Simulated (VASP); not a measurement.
**GW on BN: a test of the settings**

Aim: test the GW correction to the gap of BN. The starting structure is a measured crystal structure from the Crystallography Open Database. Cell and atoms stay as given.

Program: VASP 6.6.1. Level of theory: GW on LDA orbitals, with plane waves and PAW data sets made for GW. Results are calculated unless marked as measured.

## 1. The structure

The structure is hexagonal, space group P6_3/mmc (No. 194). The conventional cell has a = 2.504 Å, b = 2.504 Å, c = 6.661 Å, α = 90.00°, β = 90.00°, γ = 120.00°. Nearest to N lie 3 B at 1.45 Å. B has 3 N at 1.45 Å nearest. Farther neighbours and most contacts between anions are not listed.

## 2. G0W0 (response cutoff 100 eV, 5×5×2 mesh)

It reads the orbitals and their derivatives (WAVECAR and WAVEDER) of a run with the empty bands, which follows a ground-state run; neither is shown.

File INCAR:

```
SYSTEM = BN
PREC = Accurate
ENCUT = 450
ISMEAR = 0
SIGMA = 0.01
LREAL = .FALSE.
GGA = CA
NBANDS = 88
ALGO = EVGW0
NELMGW = 1
ENCUTGW = 100
NOMEGA = 40
PRECFOCK = Fast
NBANDSGW = 16
LWAVE = .FALSE.
LCHARG = .FALSE.
```

File POSCAR:

```
BN
1.0
    2.5039900000      0.0000000000      0.0000000000
   -1.2519950000      2.1685189508      0.0000000000
    0.0000000000      0.0000000000      6.6612000000
N B
2 2
Direct
    0.6666666667      0.3333333333      0.2500000000
    0.3333333333      0.6666666667      0.7500000000
    0.6666666667      0.3333333333      0.7500000000
    0.3333333333      0.6666666667      0.2500000000
```

File KPOINTS:

```
Automatic mesh
0
Gamma
5 5 2
0 0 0
```

Potentials, in the order of the species: N_GW and B_GW (LDA family, release 64).

Started as:

```console
$ mpirun -np 8 vasp_std
```

The program printed:

```text
[banner, memory and clock lines left out]
running    8 mpi-ranks, on    1 nodes
 distrk:  each k-point on    8 cores,    1 groups
 distr:  one band on    1 cores,    8 groups

 POSCAR found type information on POSCAR N B
 POSCAR found :  2 types and       4 ions
|                                                                             |
|           W    W    AA    RRRRR   N    N  II  N    N   GGGG   !!!           |
|           W    W   A  A   R    R  NN   N  II  NN   N  G    G  !!!           |
|           W    W  A    A  R    R  N N  N  II  N N  N  G       !!!           |
|           W WW W  AAAAAA  RRRRR   N  N N  II  N  N N  G  GGG   !            |
|           WW  WW  A    A  R   R   N   NN  II  N   NN  G    G                |
|           W    W  A    A  R    R  N    N  II  N    N   GGGG   !!!           |
|                                                                             |
|     For optimal performance we recommend to set                             |
|       NCORE = 2 up to number-of-cores-per-socket                            |
|     NCORE specifies how many cores store one orbital (NPAR=cpu/NCORE).      |
|     This setting can greatly improve the performance of VASP for DFT.       |
|     The default, NCORE=1 might be grossly inefficient on modern             |
|     multi-core architectures or massively parallel machines. Do your        |
|     Unfortunately you need to use the default for GW and RPA                |
|     calculations (for HF NCORE is supported but not extensively tested      |
|     yet).                                                                   |
|                                                                             |

|                                                                             |
|           W    W    AA    RRRRR   N    N  II  N    N   GGGG   !!!           |
|           W    W   A  A   R    R  NN   N  II  NN   N  G    G  !!!           |
|           W    W  A    A  R    R  N N  N  II  N N  N  G       !!!           |
|           W WW W  AAAAAA  RRRRR   N  N N  II  N  N N  G  GGG   !            |
|           WW  WW  A    A  R   R   N   NN  II  N   NN  G    G                |
|           W    W  A    A  R    R  N    N  II  N    N   GGGG   !!!           |
|                                                                             |
|     The default for ENCUTGWSOFT is different in this version of VASP.       |
|     please manually set ENCUTGWSOFT =100 in the INCAR file.                 |
|                                                                             |

 LDA part: xc-table for (Slater(with rela. corr.)+CA(PZ))
 , standard interpolation
 found WAVECAR, reading the header
 POSCAR, INCAR and KPOINTS ok, starting setup
 FFT: planning ... GRIDC
 FFT: planning ... GRID_SOFT
 FFT: planning ... GRID
 reading WAVECAR
 the WAVECAR file was read successfully
 initial charge from wavefunction
 available memory per node:     32.98 GB, setting MAXMEM to     33774

 The Fermi energy was updated, please check that it is located mid-gap
 values below the HOMO (VB) or above the LUMO (CB) will cause erroneous energies
 E-fermi :   4.3498

 calculate exact exchange contribution
 the WAVEDER file was read successfully
energies w=
    0.000    0.000    1.231    0.000    2.454    0.000    3.663    0.000
    4.853    0.000    6.021    0.000    7.163    0.000    8.279    0.000
    9.371    0.000   10.441    0.000   11.492    0.000   12.528    0.000
   13.554    0.000   14.576    0.000   15.598    0.000   16.627    0.000
   17.671    0.000   18.737    0.000   19.833    0.000   20.970    0.000
   22.158    0.000   23.412    0.000   24.746    0.000   26.181    0.000
   27.738    0.000   29.449    0.000   31.352    0.000   33.495    0.000
   35.943    0.000   38.785    0.000   42.144    0.000   46.195    0.000
   51.198    0.000   57.554    0.000   65.917    0.000   77.426    0.000
   94.251    0.000  121.118    0.000  170.617    0.000  291.250    0.000
 responsefunction array rank=      88
 LDA part: xc-table for (Slater(with rela. corr.)+CA(PZ))
 , standard interpolation

 min. memory requirement per mpi rank     57.2 MB, per node    457.8 MB

 allocating   5 responsefunctions rank=    88
 shmem allocating  40 responsefunctions rank=    88
 response function shared by NCSHMEM nodes    1
 Doing            5  frequencies on each core in blocks of           40
NQ=   1    0.0000    0.0000    0.0000,
|.........|.........|.........|.........|.........|.........|.........|.........
 performed         92000 updates of chi_q(r,r)
 total number of BLAS operations          5.08 Gflops
NQ=   2    0.2000   -0.0000    0.0000,
|.........|.........|.........|.........|.........|.........|.........|.........
 performed        296000 updates of chi_q(r,r)
 total number of BLAS operations         14.30 Gflops
NQ=   3    0.4000   -0.0000    0.0000,
|.........|.........|.........|.........|.........|.........|.........|.........
 performed        500000 updates of chi_q(r,r)
 total number of BLAS operations         24.78 Gflops
NQ=   4    0.2000    0.2000    0.0000,
|.........|.........|.........|.........|.........|.........|.........|.........
 performed        704000 updates of chi_q(r,r)
 total number of BLAS operations         36.34 Gflops
NQ=   5    0.4000    0.2000    0.0000,
|.........|.........|.........|.........|.........|.........|.........|.........
 performed        908000 updates of chi_q(r,r)
 total number of BLAS operations         49.03 Gflops
NQ=   6    0.0000    0.0000    0.5000,
|.........|.........|.........|.........|.........|.........|.........|.........
 performed       1000000 updates of chi_q(r,r)
 total number of BLAS operations         52.64 Gflops
NQ=   7    0.2000   -0.0000    0.5000,
|.........|.........|.........|.........|.........|.........|.........|.........
 performed       1204000 updates of chi_q(r,r)
 total number of BLAS operations         63.13 Gflops
NQ=   8    0.4000   -0.0000    0.5000,
|.........|.........|.........|.........|.........|.........|.........|.........
 performed       1408000 updates of chi_q(r,r)
 total number of BLAS operations         73.10 Gflops
NQ=   9    0.2000    0.2000    0.5000,
|.........|.........|.........|.........|.........|.........|.........|.........
 performed       1612000 updates of chi_q(r,r)
 total number of BLAS operations         83.58 Gflops
NQ=  10    0.4000    0.2000    0.5000,
|.........|.........|.........|.........|.........|.........|.........|.........
 performed       1816000 updates of chi_q(r,r)
 total number of BLAS operations         95.70 Gflops
 resolving degeneracies of screened two electron integrals

 calculate QP shifts <psi_nk| G(iteration)W_0 |psi_nk>: iteration 1
 entering main loop
```

The job ended after 6 s (8 MPI ranks of AMD EPYC 9R45, shared host; peak memory 0.81 GiB).

Lines that name or quote the potential files are left out of all logs, and their timing lines are given in words.

OUTCAR, selected parts (step 2):

```text
ion  position               nearest neighbor table
   1  0.667  0.333  0.250-   4 1.45   4 1.45   4 1.45
   2  0.333  0.667  0.750-   3 1.45   3 1.45   3 1.45
   3  0.667  0.333  0.750-   2 1.45   2 1.45   2 1.45
   4  0.333  0.667  0.250-   1 1.45   1 1.45   1 1.45

  LATTYP: Found a hexagonal cell.
 ALAT       =     2.5039900000
 C/A-ratio  =     2.6602342661

 Subroutine GETGRP returns: Found 24 space group operations
 (whereof 12 operations were pure point group operations)

The static configuration has the point symmetry D_3d.
 The point group associated with its full space group is D_6h.

 Found     10 irreducible k-points:

   k-points           NKPTS =     10   k-points in BZ     NKDIM =     50   number of bands    NBANDS=     88

   dimension x,y,z NGX =    18 NGY =   18 NGZ =   48
   dimension x,y,z NGXF=    36 NGYF=   36 NGZF=   96

   ENCUT  =  450.0 eV  33.07 Ry    5.75 a.u.   4.33  4.33 11.52*2*pi/ulx,y,z

   NELECT =      16.0000    total number of electrons

  energy-cutoff  :      450.00
  volume of cell :       36.17
      direct lattice vectors                 reciprocal lattice vectors
     2.503990000  0.000000000  0.000000000     0.399362617  0.230572115  0.000000000
    -1.251995000  2.168518951  0.000000000     0.000000000  0.461144229  0.000000000
     0.000000000  0.000000000  6.661200000     0.000000000  0.000000000  0.150123101

 k-points in reciprocal lattice and weights: Automatic mesh
   0.00000000  0.00000000  0.00000000       0.020
   0.20000000 -0.00000000  0.00000000       0.120
   0.40000000 -0.00000000  0.00000000       0.120
   0.20000000  0.20000000  0.00000000       0.120
   0.40000000  0.20000000  0.00000000       0.120
   0.00000000  0.00000000  0.50000000       0.020
   0.20000000 -0.00000000  0.50000000       0.120
   0.40000000 -0.00000000  0.50000000       0.120
   0.20000000  0.20000000  0.50000000       0.120
   0.40000000  0.20000000  0.50000000       0.120

 E-fermi :   4.3498

 QP shifts <psi_nk| G(iteration)W_0 |psi_nk>: iteration 1
 for sc-GW calculations column KS-energies equals QP-energies in previous step
 and V_xc(KS)=  KS-energies - (<T + V_ion + V_H > + <T+V_H+V_ion>^1  + <V_x>^1)
 k-point   1 :       0.0000    0.0000    0.0000
  band No.  KS-energies  QP-energies   sigma(KS)   V_xc(KS)     V^pw_x(r,r')   Z            occupation Imag(sigma)
    ...
      5       0.8353       0.2148     -19.0745     -18.2899     -22.6268       0.7908       2.0000       0.1501
      6       0.8353       0.2148     -19.0745     -18.2899     -22.6268       0.7908       2.0000       0.1501
      7       0.8694       0.2570     -19.1046     -18.3319     -22.6523       0.7925       2.0000       0.1498
      8       0.8694       0.2570     -19.1046     -18.3319     -22.6523       0.7925       2.0000       0.1498
      9       7.0886       7.8296      -8.2216      -9.1130      -4.3642       0.8312       0.0000      -0.1288
     10      12.1683      13.7613     -11.8591     -13.9363      -6.9757       0.7669       0.0000      -0.2781
     11      13.6097      15.7201     -11.9023     -14.5272      -7.1926       0.8040       0.0000      -0.1643
     12      13.6097      15.7201     -11.9023     -14.5272      -7.1926       0.8040       0.0000      -0.1643
    ...

 k-point   2 :       0.2000   -0.0000    0.0000
  band No.  KS-energies  QP-energies   sigma(KS)   V_xc(KS)     V^pw_x(r,r')   Z            occupation Imag(sigma)
    ...
      5      -1.7498      -2.6602     -18.4527     -17.2725     -22.4780       0.7714       2.0000       0.2056
      6      -1.0080      -1.7921     -15.8680     -14.8326     -19.2724       0.7573       2.0000       0.2314
      7      -0.3584      -1.0752     -18.7016     -17.7892     -22.4522       0.7856       2.0000       0.1700
      8      -0.3055      -1.0151     -18.7485     -17.8484     -22.4923       0.7883       2.0000       0.1693
      9       8.3232       9.1351      -8.2794      -9.2646      -4.3164       0.8242       0.0000      -0.1390
     10      11.4593      13.1079     -12.4248     -14.5885      -7.5704       0.7619       0.0000      -0.2737
     11      12.4731      14.1406     -11.8847     -14.0929      -6.1800       0.7551       0.0000      -0.4204
     12      12.9277      14.6466     -11.6462     -13.7860      -6.9164       0.8033       0.0000      -0.1719
    ...

 k-point   3 :       0.4000   -0.0000    0.0000
  band No.  KS-energies  QP-energies   sigma(KS)   V_xc(KS)     V^pw_x(r,r')   Z            occupation Imag(sigma)
    ...
      5      -1.7774      -2.5954     -18.4452     -17.3837     -22.5230       0.7705       2.0000       0.1994
      6      -1.7139      -2.5246     -18.5003     -17.4531     -22.5695       0.7742       2.0000       0.1977
      7      -0.2677      -1.0495     -14.9853     -13.9752     -17.8894       0.7740       2.0000       0.1937
      8       1.2346       0.6478     -16.6832     -15.9281     -19.4954       0.7772       2.0000       0.1554
      9       7.3878       8.5996     -10.0090     -11.5184      -5.8052       0.8028       0.0000      -0.1494
     10       8.6001      10.0562     -11.6946     -13.5505      -7.3290       0.7846       0.0000      -0.1789
     11      10.9857      12.0629      -9.5144     -10.8484      -5.0673       0.8076       0.0000      -0.1761
     12      12.2180      13.6583     -11.4375     -13.2357      -6.7268       0.8010       0.0000      -0.1701
    ...

 k-point   4 :       0.2000    0.2000    0.0000
  band No.  KS-energies  QP-energies   sigma(KS)   V_xc(KS)     V^pw_x(r,r')   Z            occupation Imag(sigma)
    ...
      5      -2.5512      -3.4908     -18.0087     -16.7837     -22.1482       0.7671       2.0000       0.2222
      6      -2.4984      -3.4280     -18.0670     -16.8597     -22.2025       0.7700       2.0000       0.2210
      7      -1.0823      -1.9290     -14.6060     -13.4988     -17.7139       0.7648       2.0000       0.2320
      8       0.6641       0.0247     -16.3569     -15.5312     -19.2504       0.7744       2.0000       0.1692
      9       9.2099      10.6324     -10.8763     -12.7039      -6.1223       0.7784       0.0000      -0.2107
     10       9.5185      11.0734     -12.2937     -14.3021      -7.8195       0.7741       0.0000      -0.2074
     11      10.5904      11.5003      -8.3558      -9.4707      -4.1195       0.8161       0.0000      -0.1703
     12      14.7629      16.5075     -11.5068     -13.6951      -6.7082       0.7972       0.0000      -0.2032
    ...

[... 4 further parts left out ...]
```

G0W0 (response cutoff 100 eV, 5×5×2 mesh): the quasiparticle gap on this mesh is 6.199 eV, +1.688 eV from the LDA gap on the same points, with 88 bands.

## 3. G0W0 (response cutoff 160 eV, 5×5×2 mesh)

It reads the orbitals and their derivatives (WAVECAR and WAVEDER) of a run with the empty bands, which follows a ground-state run; neither is shown.

INCAR, as its differences from that of step 2:

```diff
@@ -7,6 +7,6 @@
 GGA = CA
-NBANDS = 88
+NBANDS = 168
 ALGO = EVGW0
 NELMGW = 1
-ENCUTGW = 100
+ENCUTGW = 160
 NOMEGA = 40
```

POSCAR is that of step 2.

KPOINTS is that of step 2.

Started as:

```console
$ mpirun -np 8 vasp_std
```

The program printed:

```text
[banner, memory and clock lines left out]
running    8 mpi-ranks, on    1 nodes
[...]
[... a notice as in an earlier step ...]

|                                                                             |
|           W    W    AA    RRRRR   N    N  II  N    N   GGGG   !!!           |
|           W    W   A  A   R    R  NN   N  II  NN   N  G    G  !!!           |
|           W    W  A    A  R    R  N N  N  II  N N  N  G       !!!           |
|           W WW W  AAAAAA  RRRRR   N  N N  II  N  N N  G  GGG   !            |
|           WW  WW  A    A  R   R   N   NN  II  N   NN  G    G                |
|           W    W  A    A  R    R  N    N  II  N    N   GGGG   !!!           |
|                                                                             |
|     The default for ENCUTGWSOFT is different in this version of VASP.       |
|     please manually set ENCUTGWSOFT =160 in the INCAR file.                 |
|                                                                             |

[...]
total number of BLAS operations        396.75 Gflops
NQ=   6    0.0000    0.0000    0.5000,
|.........|.........|.........|.........|.........|.........|.........|.........
 performed       1946000 updates of chi_q(r,r)
 total number of BLAS operations        438.77 Gflops
NQ=   7    0.2000   -0.0000    0.5000,
|.........|.........|.........|.........|.........|.........|.........|.........
 performed       2342000 updates of chi_q(r,r)
 total number of BLAS operations        532.68 Gflops
NQ=   8    0.4000   -0.0000    0.5000,
|.........|.........|.........|.........|.........|.........|.........|.........
 performed       2738000 updates of chi_q(r,r)
 total number of BLAS operations        613.95 Gflops
NQ=   9    0.2000    0.2000    0.5000,
|.........|.........|.........|.........|.........|.........|.........|.........
 performed       3134000 updates of chi_q(r,r)
 total number of BLAS operations        701.42 Gflops
NQ=  10    0.4000    0.2000    0.5000,
|.........|.........|.........|.........|.........|.........|.........|.........
 performed       3530000 updates of chi_q(r,r)
 total number of BLAS operations        788.90 Gflops
 resolving degeneracies of screened two electron integrals

 calculate QP shifts <psi_nk| G(iteration)W_0 |psi_nk>: iteration 1
 entering main loop
[key lines of the parts left out:]
E-fermi :   4.3498
```

Wall time 12 s (8 MPI ranks); peak memory 1.1 GiB.

OUTCAR, selected parts (step 3):

```text
 QP shifts <psi_nk| G(iteration)W_0 |psi_nk>: iteration 1
 for sc-GW calculations column KS-energies equals QP-energies in previous step
 and V_xc(KS)=  KS-energies - (<T + V_ion + V_H > + <T+V_H+V_ion>^1  + <V_x>^1)
 k-point   1 :       0.0000    0.0000    0.0000
  band No.  KS-energies  QP-energies   sigma(KS)   V_xc(KS)     V^pw_x(r,r')   Z            occupation Imag(sigma)
    ...
      5       0.8353      -0.1448     -19.5329     -18.2899     -22.6268       0.7884       2.0000       0.1520
      6       0.8353      -0.1448     -19.5329     -18.2899     -22.6268       0.7884       2.0000       0.1520
      7       0.8694      -0.1055     -19.5643     -18.3319     -22.6523       0.7911       2.0000       0.1516
      8       0.8694      -0.1055     -19.5643     -18.3319     -22.6523       0.7911       2.0000       0.1516
      9       7.0886       7.7673      -8.2949      -9.1130      -4.3642       0.8295       0.0000      -0.1245
     10      12.1683      13.5025     -12.1862     -13.9363      -6.9757       0.7624       0.0000      -0.2710
     11      13.6097      15.4509     -12.2300     -14.5272      -7.1926       0.8015       0.0000      -0.1599
     12      13.6097      15.4509     -12.2300     -14.5272      -7.1926       0.8015       0.0000      -0.1599
    ...

[... 1 part as in an earlier step ...]

[... 2 further parts left out ...]
[key lines of the parts left out:]
E-fermi :   4.3498
```

G0W0 (response cutoff 160 eV, 5×5×2 mesh): the quasiparticle gap on this mesh is 6.315 eV, +1.804 eV from the LDA gap on the same points, with 168 bands.

(Part 1 of 2 ends here.)

[Lines on the potential files, build, host, timing and source positions are cut from VASP's logs without a mark.]

[Logs are printed without paths, hosts, clocks, repeated set-up lines and the standing remarks that a program may print on its own settings, such as how far it seeks lower states.]

[Hosts, paths, dates, database ids (printed as entryN), source tags and the programs' standing remarks are cut or masked in the printed files.]
